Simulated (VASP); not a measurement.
# NdS (P-6m2) in VASP: notebook

NdS is run at these levels: LDA; tasks: single point.

Program: VASP 6.6.1. These are calculated values, not measurements. Logs are shortened: lines on timing, memory, paths and dates and some standing lists are left out, and cuts for length are marked.

## 1. The cell of the first run

The structure is hexagonal, space group P-6m2 (No. 187). The conventional cell has a = 3.772 Å, b = 3.772 Å, c = 3.682 Å, α = 90.00°, β = 90.00°, γ = 120.00°. Within 3.8 Å of Nd (site symmetry -6m2) lie 6 S at 2.85 Å and 8 Nd at 3.68 to 3.77 Å. S (site symmetry -6m2) has 6 Nd at 2.85 Å and 8 S at 3.68 to 3.77 Å within 3.8 Å.

## 2. Single point, LDA, collinear spin, ferromagnetic start

Contents of INCAR:

```
SYSTEM = NdS
PREC = Accurate ; ENCUT = 600
EDIFF = 1E-6 ; ISMEAR = 0
SIGMA = 0.05 ; LREAL = .FALSE.
LASPH = .TRUE. ; NELM = 200
ALGO = Normal ; ISIF = 2
LWAVE = .FALSE. ; LCHARG = .FALSE.
ISPIN = 2 ; MAGMOM = 3 0
LORBIT = 11 ; LMAXMIX = 6
GGA = CA ; NBANDS = 21
GGA_COMPAT = .FALSE.
```

Contents of KPOINTS:

```
Automatic mesh
0
G
  6 6 5
  0 0 0
```

Contents of POSCAR:

```
NdS
1.0
    3.7724455500      0.0000000000      0.0000000000
   -1.8862227800      3.2670336800      0.0000000000
    0.0000000000      0.0000000000      3.6817199600
Nd S
1 1
Direct
    0.0000000000      0.0000000000      0.0000000000
    0.6666666667      0.3333333333      0.5000000000
```

Potentials or basis: VASP PAW PBE potentials, release 64 (Nd, S).

The run is started by

```sh
> cat potpaw_PBE.64/Nd/POTCAR potpaw_PBE.64/S/POTCAR > POTCAR
> mpirun -np 1 vasp_std > vasp.out
```

OUTCAR:

```text
SYSTEM = NdS
   PREC = Accurate
   ENCUT = 600
   EDIFF = 1E-6
   ISMEAR = 0
   LREAL = .FALSE.
   LASPH = .TRUE.
   NELM = 200
   ISIF = 2
   ISPIN = 2
   LORBIT = 11
   GGA = CA

 ion  position               nearest neighbor table
   1  0.000  0.000  0.000-   2 2.85   2 2.85   2 2.85   2 2.85   2 2.85   2 2.85
   2  0.667  0.333  0.500-   1 2.85   1 2.85   1 2.85   1 2.85   1 2.85   1 2.85

  LATTYP: Found a hexagonal cell.
 ALAT       =     3.7724455500
 C/A-ratio  =     0.9759504574

  Lattice vectors:

 A1 = (   3.7724455500,   0.0000000000,   0.0000000000)
 A2 = (  -1.8862227800,   3.2670336800,   0.0000000000)
 A3 = (   0.0000000000,   0.0000000000,   3.6817199600)

Analysis of symmetry for initial positions (statically):
=====================================================================
 Subroutine PRICEL returns:
 Original cell was already a primitive cell.

 Routine SETGRP: Setting up the symmetry group for a
 hexagonal supercell.

 Subroutine GETGRP returns: Found 12 space group operations
 (whereof 12 operations were pure point group operations)
 out of a pool of 24 trial point group operations.

The static configuration has the point symmetry D_3h.

Analysis of symmetry for dynamics (positions and initial velocities):
=====================================================================
 Subroutine PRICEL returns:
 Original cell was already a primitive cell.

 Routine SETGRP: Setting up the symmetry group for a
 hexagonal supercell.

 Subroutine GETGRP returns: Found 12 space group operations
 (whereof 12 operations were pure point group operations)
 out of a pool of 24 trial point group operations.

The dynamic configuration has the point symmetry D_3h.

Analysis of structural, dynamic, and magnetic symmetry:
=====================================================================
 Subroutine PRICEL returns:
 Original cell was already a primitive cell.

 Routine SETGRP: Setting up the symmetry group for a
 hexagonal supercell.

 Subroutine GETGRP returns: Found 12 space group operations
 (whereof 12 operations were pure point group operations)
 out of a pool of 24 trial point group operations.

The overall configuration has the point symmetry D_3h.

[... 110 lines left out ...]
   EFERMI_NEDOS =   21; number of points for ismear=-14 and -15
   IALGO  =     38    algorithm
   IMIX   =      4    mixing-type and parameters
     AMIX     =   0.40;   BMIX     =  1.00
     AMIX_MAG =   1.60;   BMIX_MAG =  1.00
  volume/ion in A,a.u.               =      22.69       153.11
  Fermi-wavevector in a.u.,A,eV,Ry     =   1.245879  2.354369 21.119146  1.552213
  Thomas-Fermi vector in A             =   2.380081
   LORBIT       =     11    0 simple, 1 ext, 2 COOP (PROOUT), +10 PAW based schemes
   GGA     = CA    functional components
   LHFCALC =     F    Hartree Fock is set to
   AEXX    =    0.0000 exact exchange contribution
   IVDW    =     0    specifies the selected vdW correction
   LEPSILON=     F    determine dielectric tensor
   LRPA    =     F    only Hartree local field effects (RPA)
 spin polarized calculation
 Gauss-broadening in eV      SIGMA  =   0.05
  energy-cutoff  :      600.00
  volume of cell :       45.38
 maximum number of plane-waves:      1551
   NGX = 15   NGY = 15   NGZ = 15

 number of electron      20.0000003 magnetization       3.8229910

 Free energy of the ion-electron system (eV)
  ---------------------------------------------------
  ext. energy  EPLUGINS =         0.00000000
  ---------------------------------------------------
  free energy    TOTEN  =       -15.54020549 eV

  energy without entropy =      -15.52358830  energy(sigma->0) =      -15.53189689

 E-fermi :   6.3507     XC(G=0): -10.8329

 val. band max:        6.3497368354   @ k =   0.3333   0.0000   0.2000
 cond. band min:       6.3526055580   @ k =   0.3333   0.3333   0.0000
 fundamental gap:      0.0028687226
 Fermi energy:         6.3507148895

 spin component 1

 k-point     1 :       0.0000    0.0000    0.0000
  band No.  band energies     occupation
      1     -30.7604      1.00000
      2     -11.8992      1.00000
      3     -11.8536      1.00000
      4     -11.8536      1.00000
      5      -7.3858      1.00000
      6       3.1872      1.00000
[... 493 lines left out ...]
     20      12.5437      0.00000
     21      12.7127      0.00000
 Fermi energy:         6.3507148895

 spin component 2

 k-point     1 :       0.0000    0.0000    0.0000
  band No.  band energies     occupation
      1     -29.2910      1.00000
      2     -10.7381      1.00000
      3     -10.6678      1.00000
      4     -10.6678      1.00000
      5      -7.3230      1.00000
      6       3.3714      1.00000
[... 493 lines left out ...]
     20      13.2152      0.00000
     21      13.2828      0.00000

------------------------ aborting loop because EDIFF is reached ----------------------------------------

  FORCE on cell =-STRESS in cart. coord.  units (eV):
  Direction    XX          YY          ZZ          XY          YZ          ZX
  --------------------------------------------------------------------------------------
  -------------------------------------------------------------------------------------
  Total       -0.1450754     -0.1450754     -0.7339550      0.0000000      0.0000000     -0.0000000
  in kB       -5.1224432     -5.1224432    -25.9150871      0.0000000      0.0000000     -0.0000000
  external PRESSURE =     -12.0533245 kB  Pullay stress =       0.0000000 kB

 VOLUME and BASIS-vectors are now :
 -----------------------------------------------------------------------------
  energy-cutoff  :      600.00
  volume of cell :       45.38
      direct lattice vectors                 reciprocal lattice vectors
     3.772445550  0.000000000  0.000000000     0.265080035  0.153044030  0.000000000
    -1.886222780  3.267033680  0.000000000     0.000000000  0.306088060  0.000000000
     0.000000000  0.000000000  3.681719960     0.000000000  0.000000000  0.271612184

 POSITION                                       TOTAL-FORCE (eV/Angst)
 -----------------------------------------------------------------------------------
      0.00000      0.00000      0.00000         0.000000     -0.000000      0.000000
      1.88622      1.08901      1.84086        -0.000000      0.000000      0.000000
 -----------------------------------------------------------------------------------
    total drift:                               -0.000000      0.000000      0.000000

  FREE ENERGIE OF THE ION-ELECTRON SYSTEM (eV)
  ---------------------------------------------------
  free  energy   TOTEN  =       -15.5402054913 eV

  energy  without entropy=      -15.5235882979  energy(sigma->0) =      -15.53189689

 total charge

# of ion       s       p       d       f       tot
--------------------------------------------------
    1        1.974   5.404   0.522   3.304  11.204
    2        1.314   2.421   0.000   0.000   3.735
--------------------------------------------------
tot          3.288   7.825   0.522   3.304  14.939

 magnetization (x)

# of ion       s       p       d       f       tot
--------------------------------------------------
    1       -0.001  -0.099   0.144   3.223   3.266
    2       -0.005  -0.052   0.000   0.000  -0.056
--------------------------------------------------
tot         -0.006  -0.151   0.144   3.223   3.210
```

stdout:

```text
POSCAR found type information on POSCAR NdS
 POSCAR found :  2 types and       2 ions
 scaLAPACK will be used
 -----------------------------------------------------------------------------
|                                                                             |
|                                                                             |
|     You enforced a specific xc type in the INCAR file but a different       |
|     I HOPE YOU KNOW WHAT YOU ARE DOING!                                     |
|                                                                             |
 -----------------------------------------------------------------------------

 LDA part: xc-table for (Slater(with rela. corr.)+CA(PZ))
 , standard interpolation
 POSCAR, INCAR and KPOINTS ok, starting setup
 FFT: planning ... GRIDC
 FFT: planning ... GRID_SOFT
 FFT: planning ... GRID
 WAVECAR not read
 entering main loop
```

It used 100 s of CPU time on 1 thread of Intel Xeon 8481C (shared host).

What came out:

- Free energy: -15.5402 eV
- Pressure: -1.2 GPa
- Net moment: 3.82 μB per cell
- Site moments: Nd +3.27; S -0.06 μB
- Valence electrons inside the program's atomic spheres: Nd 11.20; S 3.73

Caveat: the magnetic or orbital state may not be the lowest; the PAW data sets were made with another functional, which shifts forces and pressure a little; spin-orbit coupling is left out, which moves the levels of the heavy elements; semilocal functionals describe open f shells poorly, which spoils levels, moments and volumes. With open d or f shells a metallic result of LDA can be an artefact of self-interaction; +U or a hybrid may open a gap.

## 3. Single point, LDA, collinear spin, ferromagnetic start

Contents of INCAR:

```
PREC = Accurate
ENCUT = 600
EDIFF = 1E-6
ISMEAR = 0
SIGMA = 0.05
LREAL = False
LASPH = True
NELM = 200
ALGO = Normal
ISIF = 2
LWAVE = False
LCHARG = True
ISPIN = 2
MAGMOM = 3.3 0
LORBIT = 11
NUPDOWN = 3.3
LMAXMIX = 6
GGA = CA
LELF = True
LVHAR = True
NBANDS = 21
GGA_COMPAT = False
```

Contents of KPOINTS:

```
regular mesh
0
Gamma
  6 6 5
```

POSCAR is that of step 2.

Potentials or basis: VASP PAW PBE potentials, release 64 (Nd, S).

The run is started by

```sh
> cat potpaw_PBE.64/Nd/POTCAR potpaw_PBE.64/S/POTCAR > POTCAR
> mpirun -np 1 vasp_std > vasp.out
```

It took 77 s on 1 thread of Intel Xeon 8481C, shared host; peak memory 0.19 GiB.

Results (log left out):

| Property | Result |
| --- | --- |
| Free energy | -15.4256 eV |
| Pressure | -2.2 GPa |
| Net moment | 3.30 μB per cell |
| Site moments | Nd +3.04; S -0.06 μB |
| Valence electrons inside the program's atomic spheres | Nd 11.16; S 3.73 |

Stress tensor (GPa, compression positive):
```
-1.73  0.00  0.00
 0.00 -1.73  0.00
 0.00  0.00 -3.19
```

Caveat: the magnetic or orbital state may not be the lowest; the PAW data sets were made with another functional, which shifts forces and pressure a little; spin-orbit coupling is left out, which moves the levels of the heavy elements; the total moment is fixed, so each spin has its own Fermi level and the state may be an excited one; semilocal functionals describe open f shells poorly, which spoils levels, moments and volumes. The state reached can hang on the start; a lower one may exist.

## 4. Single point, LDA, collinear spin, ferromagnetic start

Contents of INCAR:

```
PREC = Accurate
ENCUT = 600
EDIFF = 1E-6
ISMEAR = 0
SIGMA = 0.05
LREAL = F
LASPH = T
NELM = 200
ALGO = Normal
ISIF = 2
LWAVE = F
LCHARG = F
ISPIN = 2
MAGMOM = 1.5 0
LORBIT = 11
NUPDOWN = 1.5
LMAXMIX = 6
GGA = CA
NBANDS = 21
GGA_COMPAT = F
```

KPOINTS is that of step 3.

POSCAR is that of step 3.

The run is started by

```sh
> cat potpaw_PBE.64/Nd/POTCAR potpaw_PBE.64/S/POTCAR > POTCAR
> mpirun -np 1 vasp_std > vasp.out
```

It took 86 s on 1 thread of Intel Xeon 8481C, shared host; peak memory 0.19 GiB.

It converged, with:

- Free energy: -14.5863 eV
- Pressure: -3.3 GPa
- Net moment: 1.50 μB per cell
- Site moments: Nd +1.73; S -0.03 μB
- Valence electrons inside the program's atomic spheres: Nd 11.07; S 3.72

Stress tensor (GPa, compression positive):
```
-2.73  0.00  0.00
 0.00 -2.73  0.00
 0.00  0.00 -4.58
```

Caveat: the magnetic or orbital state may not be the lowest; the cell stands under tension; the PAW data sets were made with another functional, which shifts forces and pressure a little; spin-orbit coupling is left out, which moves the levels of the heavy elements; the total moment is fixed, so each spin has its own Fermi level and the state may be an excited one; semilocal functionals describe open f shells poorly, which spoils levels, moments and volumes. The state reached can hang on the start; a lower one may exist.

## 5. Overview

```tsv
fixed moment (μB)	pressure (GPa)	moment (μB)
-	-1.2	3.82
3.3	-2.2	3.30
1.5	-3.3	1.50
```

Alike in all rows: task single point; level LDA; potentials or basis VASP PAW PBE potentials, release 64 (Nd, S); spin collinear, ferromagnetic start; cell as given; k mesh 6 × 6 × 5; cutoff (eV) 600; smearing gaussian 0.05 eV.

Caveats: the magnetic or orbital state may not be the lowest; the PAW data sets were made with another functional, which shifts forces and pressure a little; spin-orbit coupling is left out, which moves the levels of the heavy elements; semilocal functionals describe open f shells poorly, which spoils levels, moments and volumes; the total moment is fixed, so each spin has its own Fermi level and the state may be an excited one (at least some runs); the cell stands under tension (at least some runs).

Absolute energies hang on the potentials; compare differences alone.
